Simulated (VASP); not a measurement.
# AlBO3 (Pm-3m) in VASP: a series of runs, part 2 of 2

VASP 6.6.1. The steps go on from the part before.

**4. Single point, PBEsol**

This run uses another cell than the first one, of 6.89 Å³/atom.

INCAR

```
PREC     = Accurate       # precision mode
ENCUT    = 600            # plane-wave cutoff, eV
EDIFF    = 1E-6           # SCF threshold, eV
ISMEAR   = -1             # smearing method
SIGMA    = 0.15           # smearing width, eV
LREAL    = F              # projectors in reciprocal space
LASPH    = T              # aspherical terms in the spheres
NELM     = 120            # most SCF steps
ALGO     = Normal         # electronic algorithm
ISIF     = 2              # what is computed and relaxed
LWAVE    = F              # write WAVECAR
LCHARG   = T              # write CHGCAR
GGA      = PS             # functional
LELF     = T              # ELF
LVHAR    = T            
NBANDS   = 20             # bands
GGA_COMPAT= F
```

KPOINTS

```
Automatic mesh
0
Gamma
  12 12 12
```

POSCAR

```
AlBO3
1.0
    3.2539000000      0.0000000000      0.0000000000
    0.0000000000      3.2539000000      0.0000000000
    0.0000000000      0.0000000000      3.2539000000
Al B O
1 1 3
Direct
    0.0000000000      0.0000000000      0.0000000000
    0.5000000000      0.5000000000      0.5000000000
    0.5000000000      0.5000000000      0.0000000000
    0.5000000000      0.0000000000      0.5000000000
    0.0000000000      0.5000000000      0.5000000000
```

Launch:

```
cat potpaw_PBE.64/Al/POTCAR potpaw_PBE.64/B/POTCAR potpaw_PBE.64/O/POTCAR > POTCAR
mpirun -np 1 vasp_std > vasp.out
```

Run time: 57 s. Hardware: 1 thread of Intel Xeon 8481C, shared host; peak memory 0.2 GiB.

The run converged. Its results:

```yaml
Free_energy: -33.1347 eV
Pressure: 7.9 GPa
Band_gap_on_the_k_mesh: zero (bands 12 and 13 overlap by 1.09 eV)
```

Levels at points of the mesh, in eV from the Fermi level:
| k point | band 8 | band 9 | band 10 | band 11 | band 12 | band 13 | band 14 | band 15 | band 16 | band 17 |
| --- | --- | --- | --- | --- | --- | --- | --- | --- | --- | --- |
| (0.00, 0.00, 0.00) | -2.25 | -2.25 | -2.04 | -2.04 | -2.04 | -1.15 | 5.81 | 9.00 | 9.00 | 12.00 |
| (0.50, 0.00, 0.00) | -4.25 | -4.25 | -3.68 | -1.96 | -1.96 | 3.95 | 4.76 | 9.58 | 9.58 | 9.96 |
| (0.50, 0.50, 0.00) | -4.62 | -3.91 | -3.91 | -1.77 | -0.16 | 4.40 | 6.98 | 7.42 | 7.42 | 9.77 |
| (0.50, 0.50, 0.50) | -1.71 | -1.71 | -0.52 | -0.06 | -0.06 | -0.06 | 7.62 | 7.62 | 7.62 | 11.00 |

Caveat: the cell stands under pressure; the PAW data sets were made with another functional, which shifts forces and pressure a little.

**5. Single point, PBEsol**

This run uses another cell than the first one, of 6.86 Å³/atom.

INCAR

```
SYSTEM = AlBO3
PREC     = Accurate       ! precision mode
ENCUT    = 600            ! plane-wave cutoff, eV
EDIFF    = 1E-6           ! SCF threshold, eV
ISMEAR   = 0              ! smearing method
SIGMA    = 0.05           ! smearing width, eV
LREAL    = .False.        ! projectors in reciprocal space
LASPH    = .True.         ! aspherical terms in the spheres
NELM     = 120            ! most SCF steps
ALGO     = Normal         ! electronic algorithm
ISIF     = 2              ! what is computed and relaxed
LWAVE    = .False.        ! write WAVECAR
LCHARG   = .True.         ! write CHGCAR
GGA      = PS             ! functional
LELF     = .True.         ! ELF
LVHAR    = .True.       
NBANDS   = 20             ! bands
GGA_COMPAT= .False.
```

KPOINTS

```
regular mesh
0
Gamma
  6 6 6
  0 0 0
```

POSCAR, as its differences from that of step 4:

```diff
@@ -2,5 +2,5 @@
 1.0
-    3.2539000000      0.0000000000      0.0000000000
-    0.0000000000      3.2539000000      0.0000000000
-    0.0000000000      0.0000000000      3.2539000000
+    3.2491121835      0.0000000000      0.0000000000
+    0.0000000000      3.2491121835      0.0000000000
+    0.0000000000      0.0000000000      3.2491121835
 Al B O
```

Potentials or basis: VASP PAW PBE potentials, release 64 (Al, B, O).

Launch:

```
cat potpaw_PBE.64/Al/POTCAR potpaw_PBE.64/B/POTCAR potpaw_PBE.64/O/POTCAR > POTCAR
mpirun -np 1 vasp_std > vasp.out
```

OUTCAR:

```text
SYSTEM = AlBO3
   PREC = Accurate
   ENCUT = 600
   EDIFF = 1E-6
   ISMEAR = 0
   LREAL = .False.
   LASPH = .True.
   NELM = 120
   ISIF = 2
   GGA = PS

 ion  position               nearest neighbor table
   1  0.000  0.000  0.000-   3 2.30   4 2.30   5 2.30   4 2.30   5 2.30   3 2.30   5 2.30   5 2.30
                             3 2.30   4 2.30   4 2.30   3 2.30
   2  0.500  0.500  0.500-   3 1.62   4 1.62   5 1.62   3 1.62   4 1.62   5 1.62
   3  0.500  0.500  0.000-   2 1.62   2 1.62   1 2.30   1 2.30   1 2.30   1 2.30
[... 660 lines left out ...]
  -------------------------------------------------------------------------------------
  Total        1.9405598      1.9405598      1.9405598     -0.0000000     -0.0000000      0.0000000
  in kB       90.6449267     90.6449267     90.6449267     -0.0000000     -0.0000000      0.0000000
  external PRESSURE =      90.6449267 kB  Pullay stress =       0.0000000 kB

 VOLUME and BASIS-vectors are now :
 -----------------------------------------------------------------------------
  energy-cutoff  :      600.00
  volume of cell :       34.30
      direct lattice vectors                 reciprocal lattice vectors
     3.249112183  0.000000000  0.000000000     0.307776384  0.000000000  0.000000000
     0.000000000  3.249112183  0.000000000     0.000000000  0.307776384  0.000000000
     0.000000000  0.000000000  3.249112183     0.000000000  0.000000000  0.307776384

 POSITION                                       TOTAL-FORCE (eV/Angst)
 -----------------------------------------------------------------------------------
      0.00000      0.00000      0.00000         0.000000      0.000000      0.000000
      1.62456      1.62456      1.62456         0.000000      0.000000      0.000000
      1.62456      1.62456      0.00000         0.000000      0.000000      0.000000
      1.62456      0.00000      1.62456         0.000000      0.000000      0.000000
      0.00000      1.62456      1.62456         0.000000      0.000000      0.000000
 -----------------------------------------------------------------------------------
    total drift:                                0.000000      0.000000      0.000000

  FREE ENERGIE OF THE ION-ELECTRON SYSTEM (eV)
  ---------------------------------------------------
  free  energy   TOTEN  =       -33.1053967068 eV

  energy  without entropy=      -33.1032771685  energy(sigma->0) =      -33.10433694
```

stdout:

```text
POSCAR found type information on POSCAR AlB O
 POSCAR found :  3 types and       5 ions
 scaLAPACK will be used
 -----------------------------------------------------------------------------
|                                                                             |
|                                                                             |
|     You enforced a specific xc type in the INCAR file but a different       |
|     I HOPE YOU KNOW WHAT YOU ARE DOING!                                     |
|                                                                             |
 -----------------------------------------------------------------------------

 LDA part: xc-table for (Slater+PW92), standard interpolation
 POSCAR, INCAR and KPOINTS ok, starting setup
 FFT: planning ... GRIDC
 FFT: planning ... GRID_SOFT
 FFT: planning ... GRID
 WAVECAR not read
 entering main loop
```

Run time: 17 s. Hardware: 1 thread of Intel Xeon 8481C, shared host; peak memory 0.16 GiB.

What came out:

```
Free energy            : -33.1054 eV
Pressure               : 9.1 GPa
Band gap on the k mesh : zero (bands 12 and 13 overlap by 1.10 eV)
```

Caveat: the cell stands under pressure; the PAW data sets were made with another functional, which shifts forces and pressure a little.

**6. Overview**

| cell | k mesh | smearing | gap on the mesh (eV) | pressure (GPa) |
| --- | --- | --- | --- | --- |
| a = 3.283 Å, 5 atoms | 6 × 6 × 6 | gaussian 0.05 eV | none | 0.2 |
| a = 3.146 Å, 5 atoms | 12 × 12 × 12 | fermi-dirac 0.15 eV | none | 45.4 |
| a = 3.254 Å, 5 atoms | 12 × 12 × 12 | fermi-dirac 0.15 eV | none | 7.9 |
| a = 3.249 Å, 5 atoms | 6 × 6 × 6 | gaussian 0.05 eV | none | 9.1 |

Alike in all rows: task single point; level PBEsol; potentials or basis VASP PAW PBE potentials, release 64 (Al, B, O); no spin polarisation; cutoff (eV) 600.

Caveats: the PAW data sets were made with another functional, which shifts forces and pressure a little; the cell stands under pressure (at least some runs).

Absolute energies hang on the potentials; compare differences alone.
